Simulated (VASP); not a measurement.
Write the native input for VASP 6.6.1 that does the following.

```
Task                   : single point
Functional             : PBE
Potentials or basis    : VASP PAW PBE potentials, release 64 (Br, Be, Cl, Rb_sv)
Cutoff                 : 520 eV
k mesh                 : 3 × 3 × 2
Occupations            : gaussian, width 0.1 eV
Spin                   : no spin polarisation
Dipole correction      : no
Further INCAR settings : ALGO = Normal; EDIFF = 1e-06; NBANDS = 34
```

The structure of RbBe2Br4Cl (a cell with a defect) lies in POSCAR:

```
RbBe2Br4Cl
1.0
    4.8806250000      2.8889360000     -0.0079830000
    4.9111910000     -2.8640280000     -0.0404190000
    0.1680670000     -0.0839050000     -7.3854830000
Br Be Cl Rb
4 2 1 1
Direct
    0.3198365759      0.3190037047      0.1858990040
    0.5611995163      0.9265670416      0.4818131774
    0.6628528725      0.6683783403      0.8424914473
    0.0464922021      0.3462478380      0.5281865602
    0.6821928187      0.5925187485      0.6059007975
    0.3623270221      0.2984943789      0.4479866380
    0.4815635243      0.4959611837      0.5251115497
   -0.0032000826      0.9845795958      0.0026534248
```

The cell was built by a generator and needn't be a form met in nature.

The input as run:

INCAR

```
SYSTEM = RbBe2Br4Cl
ALGO     = Normal         ! electronic algorithm
EDIFF    = 1E-6           ! SCF threshold, eV
ENCUT    = 520            ! plane-wave cutoff, eV
GGA      = PE             ! functional
ISIF     = 2              ! what is computed and relaxed
ISMEAR   = 0              ! smearing method
LASPH    = .TRUE.         ! aspherical terms in the spheres
LCHARG   = .TRUE.         ! write CHGCAR
LELF     = .TRUE.         ! ELF
LREAL    = .FALSE.        ! projectors in reciprocal space
LVHAR    = .TRUE.       
LWAVE    = .FALSE.        ! write WAVECAR
NBANDS   = 34             ! bands
NELM     = 100            ! most SCF steps
PREC     = Accurate       ! precision mode
SIGMA    = 0.1            ! smearing width, eV
```

KPOINTS

```
k-points
0
G
  3 3 2
  0 0 0
```

Potentials or basis: VASP PAW PBE potentials, release 64 (Br, Be, Cl, Rb_sv).

Launch:

```sh
$ cat potpaw_PBE.64/Br/POTCAR potpaw_PBE.64/Be/POTCAR potpaw_PBE.64/Cl/POTCAR potpaw_PBE.64/Rb_sv/POTCAR > POTCAR
$ mpirun -np 1 vasp_std > vasp.out
```

It gave:

```json
{
  "Pressure": "26.8 GPa",
  "Largest force": "7.388 eV/Å",
  "Band gap on the k mesh": "3.94 eV, indirect (least direct gap 4.03 eV)"
}
```

Caveat: the k mesh is coarse (spacing up to 0.43 Å⁻¹), so the values aren't converged; so large a pressure means that the cell lies far from this level's equilibrium, or that cutoff or potentials fall short.

It took 46 s on 1 thread of Intel(R) Xeon(R) 6975P-C (Granite Rapids), with other jobs on the host, peak memory 0.33 GiB.
